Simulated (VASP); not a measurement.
All values below come from r2SCAN meta-GGA, VASP's PBE PAW potentials (set 64) (plane waves; VASP 6.6.1).

Input for VASP

### POSCAR
```
TlBr
1
    3.9921194933    -0.0000000000    -0.0000000000
    0.0000000000     3.9921194933     0.0000000000
    0.0000000000     0.0000000000     3.9921194933
Tl Br
1 1
Direct
  0.0000000000   0.0000000000   0.0000000000
  0.5000000000   0.5000000000   0.5000000000
```

**KPOINTS_OPT**
```
k-points along high-symmetry lines
10
Line-mode
Reciprocal
  0.000000   0.000000   0.000000 ! GAMMA
  0.000000   0.500000   0.000000 ! X

  0.000000   0.500000   0.000000 ! X
  0.500000   0.500000   0.000000 ! M

  0.500000   0.500000   0.000000 ! M
  0.000000   0.000000   0.000000 ! GAMMA

  0.000000   0.000000   0.000000 ! GAMMA
  0.500000   0.500000   0.500000 ! R

  0.500000   0.500000   0.500000 ! R
  0.000000   0.500000   0.000000 ! X

  0.500000   0.500000   0.500000 ! R
  0.500000   0.500000   0.000000 ! M
```

### KPOINTS
```
Regular mesh
0
G
8 8 8
0 0 0
```

### INCAR
```
! general
SYSTEM  = TlBr
PREC    = Accurate
ENCUT   = 400
LREAL   = F
LASPH   = T

! electronic loop
EDIFF   = 1E-7
NELM    = 100
ALGO    = Normal
LMAXMIX = 4
LMIXTAU = T

! smearing
ISMEAR  = -5

! functional
METAGGA = R2SCAN

! ions
ISIF    = 2

! output
LWAVE   = F
LCHARG  = F
LORBIT  = 11
NEDOS   = 601
```

POTCAR, in this order: Tl_d Br (PBE.64 set). Program: vasp_std.

Output

**OSZICAR**
```
       N       E                     dE             d eps       ncg     rms          rms(c)
DAV:   1     0.184797447822E+02    0.18480E+02   -0.87089E+03  1028   0.102E+03
DAV:   2    -0.705036666535E+02   -0.88983E+02   -0.87209E+02  1232   0.224E+02
DAV:   3    -0.736402024695E+02   -0.31365E+01   -0.31323E+01  1064   0.394E+01
DAV:   4    -0.736560119908E+02   -0.15810E-01   -0.15809E-01  1166   0.346E+00
DAV:   5    -0.736561671490E+02   -0.15516E-03   -0.15516E-03  1136   0.334E-01    0.245E+00
DAV:   6    -0.685966899831E+02    0.50595E+01   -0.20586E+00   992   0.139E+01    0.311E+00
DAV:   7    -0.683151107635E+02    0.28158E+00   -0.27375E-01   980   0.533E+00    0.144E+00
DAV:   8    -0.682146386655E+02    0.10047E+00   -0.36449E-01  1016   0.503E+00    0.451E-01
DAV:   9    -0.683705184040E+02   -0.15588E+00   -0.13766E-01  1010   0.312E+00    0.360E-01
DAV:  10    -0.683735343788E+02   -0.30160E-02   -0.11492E-02   998   0.819E-01    0.163E-01
DAV:  11    -0.683743636460E+02   -0.82927E-03   -0.17768E-02   998   0.126E+00    0.831E-02
DAV:  12    -0.683753004260E+02   -0.93678E-03   -0.42866E-04  1088   0.118E-01    0.915E-02
DAV:  13    -0.683764877523E+02   -0.11873E-02   -0.30312E-04   980   0.168E-01    0.111E-01
DAV:  14    -0.683767512708E+02   -0.26352E-03   -0.16176E-05  1058   0.345E-02    0.127E-01
DAV:  15    -0.683814126452E+02   -0.46614E-02   -0.79935E-03  1010   0.623E-01    0.625E-01
DAV:  16    -0.683807436644E+02    0.66898E-03   -0.32152E-03   980   0.365E-01    0.350E-01
DAV:  17    -0.683804726057E+02    0.27106E-03   -0.55168E-04   992   0.145E-01    0.154E-01
DAV:  18    -0.683804901896E+02   -0.17584E-04   -0.73028E-05  1004   0.607E-02    0.815E-02
DAV:  19    -0.683804919822E+02   -0.17926E-05   -0.39105E-05  1010   0.419E-02    0.150E-02
DAV:  20    -0.683804963487E+02   -0.43666E-05   -0.53919E-06   992   0.242E-02    0.709E-03
DAV:  21    -0.683804964232E+02   -0.74428E-07   -0.46972E-07  1010   0.787E-03
   1 F= -.68380496E+02 E0= -.68380496E+02  d E =0.000000E+00
       N       E                     dE             ncg
       N       E                     dE             ncg
```

### OUTCAR
```
------------------------ aborting loop because EDIFF is reached ----------------------------------------
  FORCE on cell =-STRESS in cart. coord.  units (eV):
  Direction    XX          YY          ZZ          XY          YZ          ZX
  --------------------------------------------------------------------------------------
  Total        0.0107938      0.0107938      0.0107938      0.0000000     -0.0000000      0.0000000
  in kB        0.2718163      0.2718163      0.2718163      0.0000000     -0.0000000      0.0000000
  external PRESSURE =       0.2718163 kB  Pullay stress =       0.0000000 kB
  volume of cell :       63.62
      direct lattice vectors                 reciprocal lattice vectors
     3.992119493  0.000000000  0.000000000     0.250493504  0.000000000  0.000000000
     0.000000000  3.992119493  0.000000000     0.000000000  0.250493504  0.000000000
     0.000000000  0.000000000  3.992119493     0.000000000  0.000000000  0.250493504
 POSITION                                       TOTAL-FORCE (eV/Angst)
 -----------------------------------------------------------------------------------
      0.00000      0.00000      0.00000         0.000000      0.000000      0.000000
      1.99606      1.99606      1.99606         0.000000      0.000000      0.000000
 -----------------------------------------------------------------------------------
    total drift:                               -0.000000      0.000000      0.000000
  FREE ENERGIE OF THE ION-ELECTRON SYSTEM (eV)
  ---------------------------------------------------
  free  energy   TOTEN  =       -68.3804964232 eV

  energy  without entropy=      -68.3804964232  energy(sigma->0) =      -68.38049642

 total charge

# of ion       s       p       d       tot
------------------------------------------
    1        1.318   0.117   9.656  11.091
    2        1.608   3.273   0.006   4.888
--------------------------------------------------
tot          2.926   3.391   9.662  15.979
```
(Selected blocks of OUTCAR.)

The compound is TlBr in the CsCl type structure. It was relaxed first.
